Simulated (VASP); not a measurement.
These are PBE GGA, VASP's PBE PAW potentials (set 64) (plane waves; VASP) values and carry that method's errors.

VASP input:

KPOINTS:
```
Automatic mesh
0
Gamma
7 7 1
0 0 0
```

INCAR:
```
# general
SYSTEM  = CeO2 slab of Si/CeO2
PREC    = Normal
ENCUT   = 450
LREAL   = Auto
LASPH   = .TRUE.   # aspherical one-centre terms
SYMPREC = 1E-4

# electronic loop
EDIFF   = 1E-5   # SCF stop (eV)
NELM    = 100   # most electronic steps
NELMIN  = 4
ALGO    = Normal
LMAXMIX = 6

# smearing
ISMEAR  = 0
SIGMA   = 0.05

# functional
GGA     = PE   # PBE

# ions
IBRION  = 2   # conjugate gradients
NSW     = 70   # most ionic steps
ISIF    = 2   # forces and stress, cell fixed
EDIFFG  = -0.03

# output
LWAVE   = .TRUE.
LCHARG  = .FALSE.

# other
LDIPOL  = .TRUE.
IDIPOL  = 3
DIPOL   = 0.5 0.5 0.5
```

File POSCAR:
```
CeO2 slab of Si/CeO2
1.0
  3.8402970000   0.0000000000   0.0000000000
 -1.9201480000   3.3257950000   0.0000000000
  0.0000000000   0.0000000000  22.8086620000
O Ce
6 3
Cartesian
  1.9201505868   1.1085972247   7.4999898562
 -0.0000015868   2.2171977753  10.6234536478
  0.0000000000   0.0000000000   9.0617217520
  0.0000000000   0.0000000000  13.7469402480
  1.9201505868   1.1085972247  12.1852083522
 -0.0000015868   2.2171977753  15.3086721438
 -0.0000015868   2.2171977753   8.2808672084
  0.0000000000   0.0000000000  11.4043310000
  1.9201505868   1.1085972247  14.5277947916
```

POTCAR, in this order: O Ce (PBE.64 set). Program: vasp_std.

The resulting files:

**OSZICAR**
```
...
DAV:   8    -0.777031517751E+02   -0.40993E-05   -0.52218E-04  1008   0.130E-01    0.720E-02
DAV:   9    -0.777031488661E+02    0.29090E-05   -0.13269E-05   608   0.291E-02
   9 F= -.77703149E+02 E0= -.77703149E+02  d E =-.670619E-02
       N       E                     dE             d eps       ncg     rms          rms(c)
DAV:   1    -0.777026142843E+02    0.53749E-03   -0.99711E-01   688   0.518E+00    0.202E-01
DAV:   2    -0.777051507959E+02   -0.25365E-02   -0.34902E-02  1088   0.149E+00    0.579E-01
DAV:   3    -0.777052696444E+02   -0.11885E-03   -0.14485E-03  1178   0.222E-01    0.568E-01
DAV:   4    -0.777052806609E+02   -0.11017E-04   -0.42273E-04  1208   0.117E-01    0.571E-01
DAV:   5    -0.777053005060E+02   -0.19845E-04   -0.45916E-04  1104   0.124E-01    0.566E-01
DAV:   6    -0.777052066774E+02    0.93829E-04   -0.26789E-03  1000   0.306E-01    0.527E-01
DAV:   7    -0.777089472094E+02   -0.37405E-02   -0.14646E-02   928   0.637E-01    0.766E-01
DAV:   8    -0.777118201741E+02   -0.28730E-02   -0.61367E-03  1120   0.474E-01    0.891E-01
DAV:   9    -0.777123550219E+02   -0.53485E-03   -0.70572E-04  1232   0.135E-01    0.940E-01
DAV:  10    -0.777122969382E+02    0.58084E-04   -0.14867E-04  1144   0.737E-02    0.950E-01
DAV:  11    -0.777147578274E+02   -0.24609E-02   -0.10569E-03   936   0.161E-01    0.110E+00
DAV:  12    -0.777170786396E+02   -0.23208E-02   -0.10895E-03  1096   0.167E-01    0.123E+00
DAV:  13    -0.777175104410E+02   -0.43180E-03   -0.13615E-04  1048   0.644E-02    0.125E+00
DAV:  14    -0.777175334420E+02   -0.23001E-04   -0.62841E-06   608   0.206E-02    0.126E+00
DAV:  15    -0.777175729724E+02   -0.39530E-04   -0.27081E-06   608   0.159E-02    0.126E+00
DAV:  16    -0.777174278611E+02    0.14511E-03   -0.25384E-06   608   0.156E-02    0.125E+00
DAV:  17    -0.777174429006E+02   -0.15040E-04   -0.26263E-06   592   0.161E-02    0.125E+00
DAV:  18    -0.777153908814E+02    0.20520E-02   -0.57954E-04   952   0.125E-01    0.116E+00
DAV:  19    -0.777131133394E+02    0.22775E-02   -0.11805E-03  1040   0.169E-01    0.102E+00
DAV:  20    -0.777126169543E+02    0.49639E-03   -0.17528E-04  1088   0.750E-02    0.979E-01
DAV:  21    -0.777101804567E+02    0.24365E-02   -0.14443E-03   928   0.198E-01    0.835E-01
DAV:  22    -0.777098003737E+02    0.38008E-03   -0.38804E-04  1040   0.108E-01    0.791E-01
DAV:  23    -0.777097477032E+02    0.52671E-04   -0.12150E-05   584   0.266E-02    0.786E-01
DAV:  24    -0.777097273515E+02    0.20352E-04   -0.37426E-06   431   0.196E-02    0.784E-01
DAV:  25    -0.777097593581E+02   -0.32007E-04   -0.17394E-06   431   0.137E-02    0.786E-01
DAV:  26    -0.777097612183E+02   -0.18603E-05   -0.13294E-06   398   0.114E-02
  10 F= -.77709761E+02 E0= -.77709761E+02  d E =-.661235E-02
       N       E                     dE             d eps       ncg     rms          rms(c)
DAV:   1    -0.777093305963E+02    0.42876E-03   -0.55556E-04   736   0.124E-01    0.762E-01
DAV:   2    -0.777061636622E+02    0.31669E-02   -0.68059E-02   920   0.133E+00    0.641E-01
DAV:   3    -0.777056187022E+02    0.54496E-03   -0.54368E-02  1056   0.131E+00    0.493E-01
DAV:   4    -0.777047155915E+02    0.90311E-03   -0.21818E-02  1045   0.829E-01    0.346E-01
DAV:   5    -0.777046173120E+02    0.98279E-04   -0.71601E-03  1120   0.526E-01    0.115E-01
DAV:   6    -0.777045576726E+02    0.59639E-04   -0.26803E-03  1200   0.379E-01    0.129E-01
DAV:   7    -0.777045234000E+02    0.34273E-04   -0.10579E-03  1096   0.165E-01    0.425E-02
DAV:   8    -0.777044990242E+02    0.24376E-04   -0.13760E-04  1000   0.948E-02    0.220E-02
DAV:   9    -0.777045029855E+02   -0.39612E-05   -0.14220E-04   880   0.544E-02    0.118E-02
DAV:  10    -0.777045009334E+02    0.20521E-05   -0.11344E-05   608   0.317E-02
  11 F= -.77704501E+02 E0= -.77704501E+02  d E =-.135207E-02
       N       E                     dE             d eps       ncg     rms          rms(c)
DAV:   1    -0.777042665489E+02    0.23644E-03   -0.30909E-01   694   0.295E+00    0.865E-02
DAV:   2    -0.777052723781E+02   -0.10058E-02   -0.10595E-02  1034   0.785E-01    0.127E-01
DAV:   3    -0.777053177705E+02   -0.45392E-04   -0.76197E-04  1328   0.154E-01    0.121E-01
DAV:   4    -0.777052917814E+02    0.25989E-04   -0.17584E-04  1136   0.763E-02    0.993E-02
DAV:   5    -0.777052818031E+02    0.99783E-05   -0.22565E-04   984   0.107E-01    0.896E-02
DAV:   6    -0.777052523883E+02    0.29415E-04   -0.30501E-04   992   0.100E-01    0.416E-02
DAV:   7    -0.777052696575E+02   -0.17269E-04   -0.18441E-04   968   0.750E-02    0.503E-02
DAV:   8    -0.777052666266E+02    0.30309E-05   -0.41645E-05   744   0.449E-02
  12 F= -.77705267E+02 E0= -.77705267E+02  d E =-.765693E-03
       N       E                     dE             d eps       ncg     rms          rms(c)
DAV:   1    -0.776975699510E+02    0.76997E-02   -0.27845E+00   688   0.884E+00    0.258E-01
DAV:   2    -0.777069689515E+02   -0.93990E-02   -0.10098E-01  1007   0.237E+00    0.399E-01
DAV:   3    -0.777072573866E+02   -0.28844E-03   -0.70762E-03  1320   0.496E-01    0.373E-01
DAV:   4    -0.777069772894E+02    0.28010E-03   -0.21856E-03  1176   0.295E-01    0.272E-01
DAV:   5    -0.777069063087E+02    0.70981E-04   -0.42408E-03  1112   0.358E-01    0.302E-01
DAV:   6    -0.777067280541E+02    0.17825E-03   -0.11349E-03  1112   0.205E-01    0.157E-01
DAV:   7    -0.777068014150E+02   -0.73361E-04   -0.16803E-03  1040   0.231E-01    0.122E-01
DAV:   8    -0.777067543048E+02    0.47110E-04   -0.33680E-04  1096   0.122E-01    0.808E-02
DAV:   9    -0.777067291402E+02    0.25165E-04   -0.76530E-05   808   0.481E-02    0.592E-02
DAV:  10    -0.777067173900E+02    0.11750E-04   -0.14802E-04   864   0.663E-02    0.202E-02
DAV:  11    -0.777067203609E+02   -0.29709E-05   -0.34096E-05   688   0.417E-02
  13 F= -.77706720E+02 E0= -.77706720E+02  d E =-.221943E-02
       N       E                     dE             d eps       ncg     rms          rms(c)
DAV:   1    -0.776694552958E+02    0.37262E-01   -0.11124E+01   688   0.177E+01    0.523E-01
DAV:   2    -0.777077154778E+02   -0.38260E-01   -0.40810E-01  1029   0.467E+00    0.742E-01
DAV:   3    -0.777085694291E+02   -0.85395E-03   -0.29271E-02  1320   0.104E+00    0.736E-01
DAV:   4    -0.777083778042E+02    0.19162E-03   -0.56592E-03  1120   0.462E-01    0.601E-01
DAV:   5    -0.777076293666E+02    0.74844E-03   -0.11357E-02  1176   0.626E-01    0.649E-01
DAV:   6    -0.777069403472E+02    0.68902E-03   -0.41627E-03  1064   0.382E-01    0.302E-01
DAV:   7    -0.777067706243E+02    0.16972E-03   -0.96136E-03  1096   0.513E-01    0.228E-01
DAV:   8    -0.777067545784E+02    0.16046E-04   -0.18745E-03  1048   0.266E-01    0.159E-01
DAV:   9    -0.777067252087E+02    0.29370E-04   -0.15591E-04  1240   0.740E-02    0.136E-01
DAV:  10    -0.777066380782E+02    0.87131E-04   -0.63536E-04   949   0.142E-01    0.546E-02
DAV:  11    -0.777066615645E+02   -0.23486E-04   -0.29436E-04  1048   0.946E-02    0.216E-02
DAV:  12    -0.777066633132E+02   -0.17487E-05   -0.10796E-05   599   0.248E-02
  14 F= -.77706663E+02 E0= -.77706663E+02  d E =-.216238E-02
       N       E                     dE             d eps       ncg     rms          rms(c)
DAV:   1    -0.776954402919E+02    0.11221E-01   -0.36361E+00   688   0.101E+01    0.344E-01
DAV:   2    -0.777074163503E+02   -0.11976E-01   -0.12706E-01  1037   0.270E+00    0.422E-01
DAV:   3    -0.777077811110E+02   -0.36476E-03   -0.91657E-03  1312   0.556E-01    0.333E-01
DAV:   4    -0.777077966392E+02   -0.15528E-04   -0.70794E-03  1109   0.479E-01    0.391E-01
DAV:   5    -0.777072864966E+02    0.51014E-03   -0.42310E-03  1136   0.381E-01    0.186E-01
DAV:   6    -0.777072478583E+02    0.38638E-04   -0.74751E-04  1072   0.156E-01    0.115E-01
DAV:   7    -0.777072486831E+02   -0.82480E-06   -0.44103E-04  1064   0.129E-01    0.613E-02
DAV:   8    -0.777072478701E+02    0.81305E-06   -0.67045E-05   944   0.531E-02
  15 F= -.77707248E+02 E0= -.77707248E+02  d E =-.274694E-02
```

### OUTCAR
```
------------------------ aborting loop because EDIFF is reached ----------------------------------------
  FORCE on cell =-STRESS in cart. coord.  units (eV):
  Direction    XX          YY          ZZ          XY          YZ          ZX
  --------------------------------------------------------------------------------------
  Total       -5.3275957     -5.3275965     -1.0714864     -0.0000008      0.0000000      0.0000000
  in kB      -29.3009529    -29.3009571     -5.8930095     -0.0000044      0.0000000      0.0000000
  external PRESSURE =     -21.4983065 kB  Pullay stress =       0.0000000 kB
  volume of cell :      291.31
      direct lattice vectors                 reciprocal lattice vectors
     3.840297000  0.000000000  0.000000000     0.260396527  0.150339955  0.000000000
    -1.920148000  3.325795000  0.000000000     0.000000000  0.300679988  0.000000000
     0.000000000  0.000000000 22.808662000     0.000000000  0.000000000  0.043842993
 POSITION                                       TOTAL-FORCE (eV/Angst)
 -----------------------------------------------------------------------------------
      1.92015      1.10860      7.47138        -0.000000      0.000000     -0.008521
     -0.00000      2.21720     10.59642         0.000000     -0.000000     -0.004757
     -0.00000      0.00000      9.04742        -0.000000      0.000000      0.014042
     -0.00000      0.00000     13.76124         0.000000     -0.000000     -0.014042
      1.92015      1.10860     12.21225        -0.000000      0.000000      0.004757
     -0.00000      2.21720     15.33728         0.000000      0.000000      0.008521
     -0.00000      2.21720      8.24981         0.000000      0.000000     -0.022130
      0.00000      0.00000     11.40433        -0.000000      0.000000      0.000000
      1.92015      1.10860     14.55885        -0.000000     -0.000000      0.022130
 -----------------------------------------------------------------------------------
    total drift:                                0.000000      0.000000      0.000000
  FREE ENERGIE OF THE ION-ELECTRON SYSTEM (eV)
  ---------------------------------------------------
  free  energy   TOTEN  =       -77.7072478701 eV

  energy  without entropy=      -77.7072478701  energy(sigma->0) =      -77.70724787

 reached required accuracy - stopping structural energy minimisation
```
(Selected blocks of OUTCAR.)

**CONTCAR**
```
CeO2 slab of Si/CeO2
   1.00000000000000
     3.8402970000000001    0.0000000000000000    0.0000000000000000
    -1.9201480000000000    3.3257949999999998    0.0000000000000000
     0.0000000000000000    0.0000000000000000   22.8086620000000018
  O               Ce
     6     3
Direct
     0.6666669999999968    0.3333330000000032    0.3275677692354049
     0.3333330000000032    0.6666669999999968    0.4645785735907764
     0.0000000000000000    0.0000000000000000    0.3966661022299494
     0.0000000000000000    0.0000000000000000    0.6033338977700508
     0.6666669999999968    0.3333330000000032    0.5354214264092237
     0.3333330000000032    0.6666669999999968    0.6724322307645949
     0.3333330000000032    0.6666669999999968    0.3616965407194204
     0.0000000000000000    0.0000000000000000    0.5000000000000000
     0.6666669999999968    0.3333330000000032    0.6383034592805794
```

At this cut-off the stress carries a Pulay error, which pulls relaxed volumes low.

The cell is a thin slab with vacuum, built from CeO2 (fluorite) and strained in plane to match silicon. The cell was held fixed, and the stress is averaged over slab and vacuum. The run is not spin-polarised, so no magnetic state was tried.
